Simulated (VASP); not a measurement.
Given:

```
CELL_PARAMETERS angstrom
      1.82678    -3.16408     0.00000
      1.82678     3.16408     0.00000
      0.00000     0.00000     6.01747
ATOMIC_POSITIONS crystal
  Sn 0.00000 0.00000 0.00000
  S  0.33333 0.66667 0.24495
  S  0.68247 0.31753 0.75505
```

These are PBEsol GGA, VASP's PBE PAW potentials (set 64) (plane waves; VASP) values and carry that method's errors. Settings: 480 eV cut-off, 6×6×4 Γ-centred mesh, Gaussian smearing of 0.050 eV, potentials Sn_d S.

Without a dispersion term in the relaxation, distances and binding between the weakly bound layers, chains or molecules are unreliable, and so is what depends on them.

Which forces act on the atoms, in eV/Å?

| atom | Fx | Fy | Fz |
|---|---|---|---|
| Sn1 | 0.000 | -0.365 | 0.067 |
| S2 | 0.000 | -0.067 | -0.019 |
| S3 | 0.000 | 0.433 | -0.048 |

Give the stress tensor in GPa (positive for a compressed cell).

```
-0.16   0.00   0.00
 0.00   0.18  -1.53
 0.00  -1.53   0.18
```
The pressure is its mean diagonal, 0.06 GPa.

The compound is SnS2 in the 1T layered structure. This cell was strained or had an atom moved on purpose.
